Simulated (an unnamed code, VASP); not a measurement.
# HC8 (zigzag C ribbon N=8 H edges) in two plane-wave programs, part 2 of 3

Wanted: the spread between two codes on one cell, functional and k mesh. Of the first pair: The structure shown is the start of the unnamed-code relaxation below; VASP solves that cell, so the two are compared at the walk's first step.

VASP 6.6.1 and the unnamed code.

So far: The starting structure; the unnamed code: relaxation, PBE.

## 3. VASP: single point, PBE, start cell, pair 1

Level of this step: PBE, spin-polarised from an antiferromagnetic start; plane waves and PAW (H, C) (VASP).

The same cell, functional, mesh and smearing now go to VASP, with its own data sets.

Lines of VASP's logs that name or quote its potential files are left out.

File INCAR:

```
SYSTEM = HC8
PREC = Accurate
ENCUT = 520
EDIFF = 1E-06
NELM = 200
ISMEAR = -1
SIGMA = 0.05
LREAL = .FALSE.
ALGO = Normal
GGA = PE
NBANDS = 60
ISPIN = 2
MAGMOM = -0 0 0.06 -0.01 0.01 -0.01 0.01 -0.01 0.01 -0.06 -0.02 0.03 -0.01 0.01 -0.01 0.01 -0.03 0.02
LORBIT = 11
LWAVE = .FALSE.
LCHARG = .FALSE.
ISIF = 2
LASPH = .TRUE.
GGA_COMPAT = .FALSE.
KPAR = 4
```

File POSCAR:

```
HC8
1.0
   24.7600000000      0.0000000000      0.0000000000
    0.0000000000      7.0000000000      0.0000000000
    0.0000000000      0.0000000000      2.4595120000
H C
2 16
Direct
    0.1413570275      0.5000000000      0.0000000000
    0.8586429725      0.5000000000      0.0000000000
    0.1845718901      0.5000000000      0.0000000000
    0.2992730210      0.5000000000      0.0000000000
    0.3566235864      0.5000000000      0.0000000000
    0.4713247173      0.5000000000      0.0000000000
    0.5286752827      0.5000000000      0.0000000000
    0.6433764136      0.5000000000      0.0000000000
    0.7007269790      0.5000000000      0.0000000000
    0.8154281099      0.5000000000      0.0000000000
    0.2132471729      0.5000000000      0.5000000000
    0.2705977383      0.5000000000      0.5000000000
    0.3852988691      0.5000000000      0.5000000000
    0.4426494346      0.5000000000      0.5000000000
    0.5573505654      0.5000000000      0.5000000000
    0.6147011309      0.5000000000      0.5000000000
    0.7294022617      0.5000000000      0.5000000000
    0.7867528271      0.5000000000      0.5000000000
```

File KPOINTS:

```
Automatic mesh
0
Gamma
1 1 33
0 0 0
```

PAW data sets: H and C (PBE family, release 64).

Started as:

```sh
mpirun -np 4 vasp_std
```

Numbers of over 12 decimals in the logs are rounded to 6 here.

What it wrote:

```text
[banner, memory and clock lines left out]
running    4 mpi-ranks, on    1 nodes
 distrk:  each k-point on    1 cores,    4 groups
 distr:  one band on    1 cores,    1 groups

 POSCAR found type information on POSCAR H C
 POSCAR found :  2 types and      18 ions
|                                                                             |
|               ----> ADVICE to this user running VASP <----                  |
|                                                                             |
|     You have a (more or less) 'large supercell' and for larger cells it     |
|     might be more efficient to use real-space projection operators.         |
|     Therefore, try LREAL= Auto in the INCAR file.                           |
|     Mind: For very accurate calculation, you might also keep the            |
|     reciprocal projection scheme (i.e. LREAL=.FALSE.).                      |
|                                                                             |

 LDA part: xc-table for (Slater+PW92), standard interpolation
 POSCAR, INCAR and KPOINTS ok, starting setup
 FFT: planning ... GRIDC
 FFT: planning ... GRID_SOFT
 FFT: planning ... GRID
 WAVECAR not read
 entering main loop
       N       E                     dE             d eps       ncg     rms          rms(c)
DAV:   1     0.430994963962E+03    0.43099E+03   -0.26725E+04  4120   0.886E+02
DAV:   2    -0.105236354473E+03   -0.53623E+03   -0.49969E+03  5644   0.220E+02
DAV:   3    -0.164080151078E+03   -0.58844E+02   -0.58207E+02  5256   0.729E+01
DAV:   4    -0.165511539619E+03   -0.14314E+01   -0.14270E+01  5576   0.137E+01
DAV:   5    -0.165545243988E+03   -0.33704E-01   -0.33654E-01  5816   0.190E+00    0.187E+01
DAV:   6    -0.157077306700E+03    0.84679E+01   -0.74418E+00  5120   0.821E+00    0.109E+01
DAV:   7    -0.153880940504E+03    0.31964E+01   -0.92037E+00  5136   0.916E+00    0.309E+00
DAV:   8    -0.153770741887E+03    0.11020E+00   -0.40798E-01  4692   0.204E+00    0.107E+00
DAV:   9    -0.153811305419E+03   -0.40564E-01   -0.37662E-02  4708   0.791E-01    0.358E-01
DAV:  10    -0.153808197092E+03    0.31083E-02   -0.73027E-03  4888   0.322E-01    0.264E-01
DAV:  11    -0.153807305434E+03    0.89166E-03   -0.58704E-03  4440   0.265E-01    0.192E-01
DAV:  12    -0.153800945923E+03    0.63595E-02   -0.15342E-02  4300   0.369E-01    0.111E-01
DAV:  13    -0.153813203491E+03   -0.12258E-01   -0.40003E-03  4336   0.192E-01    0.768E-02
DAV:  14    -0.153835360139E+03   -0.22157E-01   -0.14614E-03  4576   0.112E-01    0.527E-02
DAV:  15    -0.153849576277E+03   -0.14216E-01   -0.74930E-04  4620   0.782E-02    0.342E-02
DAV:  16    -0.153854732891E+03   -0.51566E-02   -0.25025E-04  4556   0.420E-02    0.225E-02
DAV:  17    -0.153858043872E+03   -0.33110E-02   -0.27778E-04  4764   0.395E-02    0.111E-02
DAV:  18    -0.153859055790E+03   -0.10119E-02   -0.62816E-05  4676   0.194E-02    0.622E-03
DAV:  19    -0.153859399159E+03   -0.34337E-03   -0.19017E-05  4504   0.119E-02    0.342E-03
DAV:  20    -0.153859475401E+03   -0.76242E-04   -0.28951E-06  4248   0.559E-03    0.220E-03
DAV:  21    -0.153859515992E+03   -0.40591E-04   -0.16622E-06  3960   0.424E-03    0.147E-03
DAV:  22    -0.153859542586E+03   -0.26594E-04   -0.15918E-06  4152   0.345E-03    0.896E-04
DAV:  23    -0.153859552663E+03   -0.10078E-04   -0.72875E-07  3856   0.234E-03    0.472E-04
DAV:  24    -0.153859553392E+03   -0.72888E-06   -0.10343E-07  3912   0.118E-03
   1 F= -.15385955E+03 E0= -.15385889E+03  d E =-.132640E-02  mag=     0.0000
```

Parts of OUTCAR (step 3):

```text
ion  position               nearest neighbor table
   1  0.141  0.500  0.000-   3 1.07
   2  0.859  0.500  0.000-  10 1.07
   3  0.185  0.500  0.000-   1 1.07  11 1.42  11 1.42
   4  0.299  0.500  0.000-  12 1.42  12 1.42   5 1.42
   5  0.357  0.500  0.000-  13 1.42  13 1.42   4 1.42
   6  0.471  0.500  0.000-  14 1.42  14 1.42   7 1.42
   7  0.529  0.500  0.000-  15 1.42  15 1.42   6 1.42
   8  0.643  0.500  0.000-  16 1.42  16 1.42   9 1.42
   9  0.701  0.500  0.000-  17 1.42  17 1.42   8 1.42
  10  0.815  0.500  0.000-   2 1.07  18 1.42  18 1.42
  11  0.213  0.500  0.500-   3 1.42   3 1.42  12 1.42
  12  0.271  0.500  0.500-   4 1.42   4 1.42  11 1.42
  13  0.385  0.500  0.500-   5 1.42   5 1.42  14 1.42
  14  0.443  0.500  0.500-   6 1.42   6 1.42  13 1.42
  15  0.557  0.500  0.500-   7 1.42   7 1.42  16 1.42
  16  0.615  0.500  0.500-   8 1.42   8 1.42  15 1.42
  17  0.729  0.500  0.500-   9 1.42   9 1.42  18 1.42
  18  0.787  0.500  0.500-  10 1.42  10 1.42  17 1.42

  LATTYP: Found a simple orthorhombic cell.
 ALAT       =     2.4595120000
 B/A-ratio  =     2.8460930461
 C/A-ratio  =    10.0670376888

 Subroutine GETGRP returns: Found  8 space group operations
 (whereof  8 operations were pure point group operations)

The static configuration has the point symmetry D_2h.

 Found     17 irreducible k-points:

   k-points           NKPTS =     17   k-points in BZ     NKDIM =     17   number of bands    NBANDS=     60

   dimension x,y,z NGX =   192 NGY =   54 NGZ =   18
   dimension x,y,z NGXF=   384 NGYF=  108 NGZF=   36

   ENCUT  =  520.0 eV  38.22 Ry    6.18 a.u.  46.04 13.02  4.57*2*pi/ulx,y,z

   NELECT =      66.0000    total number of electrons

 k-points in reciprocal lattice and weights: Automatic mesh
   0.00000000  0.00000000  0.00000000       0.030
   0.00000000  0.00000000  0.03030303       0.061
   0.00000000  0.00000000  0.06060606       0.061
   0.00000000  0.00000000  0.09090909       0.061
   0.00000000  0.00000000  0.12121212       0.061
   0.00000000  0.00000000  0.15151515       0.061
   0.00000000  0.00000000  0.18181818       0.061
   0.00000000  0.00000000  0.21212121       0.061
   0.00000000  0.00000000  0.24242424       0.061
[...]
0.00000000  0.00000000  0.45454545       0.061
   0.00000000  0.00000000  0.48484848       0.061

 average (electrostatic) potential at core
       1 -39.7371       2 -39.7371       3 -56.1118       4 -56.3965       5 -56.3976
       6 -56.4109       7 -56.4109       8 -56.3976       9 -56.3965      10 -56.1118
      11 -56.3661      12 -56.3614      13 -56.4076      14 -56.4087      15 -56.4087
      16 -56.4076      17 -56.3614      18 -56.3661

 E-fermi :  -1.0280

 spin component 1
 k-point     1 :       0.0000    0.0000    0.0000
  band No.  band energies     occupation
    ...
     29      -4.4660      1.00000
     30      -4.4623      1.00000
     31      -4.2550      1.00000
     32      -4.1258      1.00000
     33      -3.6739      1.00000
     34       1.0438      0.00000
     35       1.7449      0.00000
     36       1.9604      0.00000
     37       1.9718      0.00000
     38       2.0906      0.00000
    ...

 k-point     2 :       0.0000    0.0000    0.0303
  band No.  band energies     occupation
    ...
     29      -4.5384      1.00000
     30      -4.4470      1.00000
     31      -4.2761      1.00000
     32      -4.1919      1.00000
     33      -3.6543      1.00000
     34       1.0398      0.00000
     35       1.7656      0.00000
     36       1.9574      0.00000
     37       1.9936      0.00000
     38       2.1124      0.00000
    ...

 k-point     3 :       0.0000    0.0000    0.0606
  band No.  band energies     occupation
    ...
     29      -4.7455      1.00000
     30      -4.3902      1.00000
     31      -4.3818      1.00000
     32      -4.3513      1.00000
     33      -3.5957      1.00000
     34       1.0265      0.00000
     35       1.8276      0.00000
     36       1.9467      0.00000
     37       2.0588      0.00000
     38       2.1775      0.00000
    ...

 k-point     4 :       0.0000    0.0000    0.0909
  band No.  band energies     occupation
    ...
     29      -5.0351      1.00000
     30      -4.6653      1.00000
     31      -4.4888      1.00000
     32      -4.2959      1.00000
     33      -3.4982      1.00000
     34       1.0002      0.00000
     35       1.9240      0.00000
     36       1.9304      0.00000
     37       2.1677      0.00000
     38       2.2858      0.00000
    ...

 k-point     5 :       0.0000    0.0000    0.1212
  band No.  band energies     occupation
    ...
     29      -5.1101      1.00000
     30      -4.9618      1.00000
     31      -4.6855      1.00000
     32      -4.1646      1.00000
     33      -3.3622      1.00000
     34       0.9548      0.00000
     35       1.8819      0.00000
     36       2.0736      0.00000
     37       2.3204      0.00000
     38       2.4368      0.00000
    ...

 k-point     6 :       0.0000    0.0000    0.1515
  band No.  band energies     occupation
    ...
     29      -5.1878      1.00000
     30      -4.9445      1.00000
     31      -4.9365      1.00000
     32      -3.9974      1.00000
     33      -3.1883      1.00000
     34       0.8820      0.00000
     35       1.8108      0.00000
     36       2.2564      0.00000
     37       2.5171      0.00000
     38       2.6297      0.00000
    ...

  Total        5.2270713      0.2547671      1.7337043      0.0000000      0.0000000      0.0000000
  in kB       19.6458751      0.9575385      6.5161037      0.0000000      0.0000000      0.0000000
  external PRESSURE =       9.0398391 kB  Pullay stress =       0.0000000 kB

  energy-cutoff  :      520.00
  volume of cell :      426.28
      direct lattice vectors                 reciprocal lattice vectors
    24.760000000  0.000000000  0.000000000     0.040387722  0.000000000  0.000000000
     0.000000000  7.000000000  0.000000000     0.000000000  0.142857143  0.000000000
     0.000000000  0.000000000  2.459512000     0.000000000  0.000000000  0.406584721

 POSITION                                       TOTAL-FORCE (eV/Angst)
 -----------------------------------------------------------------------------------
      3.50000      3.50000      0.00000        -0.725112     -0.000000      0.000000
     21.26000      3.50000      0.00000         0.725112      0.000000      0.000000
      4.57000      3.50000      0.00000         1.589979      0.000000      0.000000
      7.41000      3.50000      0.00000        -0.267878     -0.000000     -0.000000
      8.83000      3.50000      0.00000         0.197198     -0.000000      0.000000
     11.67000      3.50000      0.00000        -0.108906     -0.000000     -0.000000
     13.09000      3.50000      0.00000         0.108906      0.000000      0.000000
     15.93000      3.50000      0.00000        -0.197198     -0.000000      0.000000
     17.35000      3.50000      0.00000         0.267878     -0.000000      0.000000
     20.19000      3.50000      0.00000        -1.589979     -0.000000      0.000000
      5.28000      3.50000      1.22976        -1.539495     -0.000000      0.000000
      6.70000      3.50000      1.22976         0.560520      0.000000      0.000000
      9.54000      3.50000      1.22976        -0.136337     -0.000000      0.000000
     10.96000      3.50000      1.22976         0.122070     -0.000000      0.000000
     13.80000      3.50000      1.22976        -0.122070     -0.000000      0.000000
     15.22000      3.50000      1.22976         0.136337      0.000000     -0.000000
     18.06000      3.50000      1.22976        -0.560520     -0.000000      0.000000
     19.48000      3.50000      1.22976         1.539495     -0.000000      0.000000
 -----------------------------------------------------------------------------------
    total drift:                                0.000000     -0.000000      0.000000

  FREE ENERGIE OF THE ION-ELECTRON SYSTEM (eV)
  ---------------------------------------------------
  free  energy   TOTEN  =      -153.8595533922 eV

  energy  without entropy=     -153.8582269962  energy(sigma->0) =     -153.85889019

 total charge
# of ion       s       p       d       tot
------------------------------------------
    1        0.662   0.051   0.000   0.712
    2        0.662   0.051   0.000   0.712
    3        0.866   1.759   0.000   2.625
    4        0.865   1.793   0.000   2.658
    5        0.865   1.795   0.000   2.660
    6        0.865   1.794   0.000   2.659
    7        0.865   1.794   0.000   2.659
    8        0.865   1.795   0.000   2.660
    9        0.865   1.793   0.000   2.658
   10        0.866   1.759   0.000   2.625
   11        0.864   1.782   0.000   2.646
   12        0.865   1.796   0.000   2.661
   13        0.865   1.794   0.000   2.659
   14        0.865   1.795   0.000   2.659
   15        0.865   1.795   0.000   2.659
   16        0.865   1.794   0.000   2.659
   17        0.865   1.796   0.000   2.661
   18        0.864   1.782   0.000   2.646
--------------------------------------------------
tot         15.161  28.717   0.000  43.878

 magnetization (x)
# of ion       s       p       d       tot
------------------------------------------
    1       -0.005   0.002   0.000  -0.002
    2        0.005  -0.002   0.000   0.002
    3        0.008   0.141   0.000   0.149
    4       -0.002  -0.017   0.000  -0.019
    5        0.001   0.017   0.000   0.018
    6       -0.001  -0.009   0.000  -0.009
    7        0.001   0.009   0.000   0.009
    8       -0.001  -0.017   0.000  -0.018
    9        0.002   0.017   0.000   0.019
   10       -0.008  -0.141   0.000  -0.149
   11       -0.004  -0.034   0.000  -0.038
   12        0.003   0.042   0.000   0.045
   13       -0.001  -0.010   0.000  -0.011
   14        0.001   0.010   0.000   0.011
   15       -0.001  -0.010   0.000  -0.011
   16        0.001   0.010   0.000   0.011
   17       -0.003  -0.042   0.000  -0.045
   18        0.004   0.034   0.000   0.038
--------------------------------------------------
tot          0.000   0.000   0.000   0.000

[... 1 further part left out ...]
```

## 4. Differences

Known differences besides the potentials themselves: VASP starts from the moments at which the unnamed code ended; the cutoff is 420 eV in the unnamed code and 520 eV in VASP. Total energies have different zeros and are not compared.

Forces on 7 of the 18 atoms, those with the largest forces and the largest differences (eV/Å; atoms numbered as in POSCAR):

```csv
atom,"unnamed code x, y, z","VASP x, y, z"
H1,"-0.710, 0.000, 0.000","-0.725, 0.000, 0.000"
H2,"0.710, 0.000, 0.000","0.725, 0.000, 0.000"
C3,"1.621, 0.000, 0.000","1.590, 0.000, 0.000"
C10,"-1.621, 0.000, 0.000","-1.590, 0.000, 0.000"
C11,"-1.543, 0.000, 0.000","-1.539, 0.000, 0.000"
C17,"-0.561, 0.000, 0.000","-0.561, 0.000, 0.000"
C18,"1.543, 0.000, 0.000","1.539, 0.000, 0.000"
```

The forces differ by 6.8 meV/Å r.m.s., which is 1.5 % of the r.m.s. force of 0.467 eV/Å (both taken over all components). Moments aren't recorded for both runs of this pair, so they may hold unlike magnetic states.

## 5. The unnamed code: relaxation, PBE

This run makes the geometry at which the two programs are then compared. The cell compared in this pair holds 427.12 Å³, against 426.28 Å³ for the pair before.

The structure compared here is the end of the unnamed-code relaxation.

This is the run of step 2 again, met here at its other cell.

[end of part 2 of 3]

[Lines on the potential files, build, host, timing and source positions are cut from VASP's logs without a mark.]

[Logs are printed without paths, hosts, clocks, repeated set-up lines and the standing remarks that a program may print on its own settings, such as how far it seeks lower states.]

[Hosts, paths, dates, database ids (printed as entryN), source tags and the programs' standing remarks are cut or masked in the printed files.]

[VASP runs that did not converge can be left out without a line of their own.]
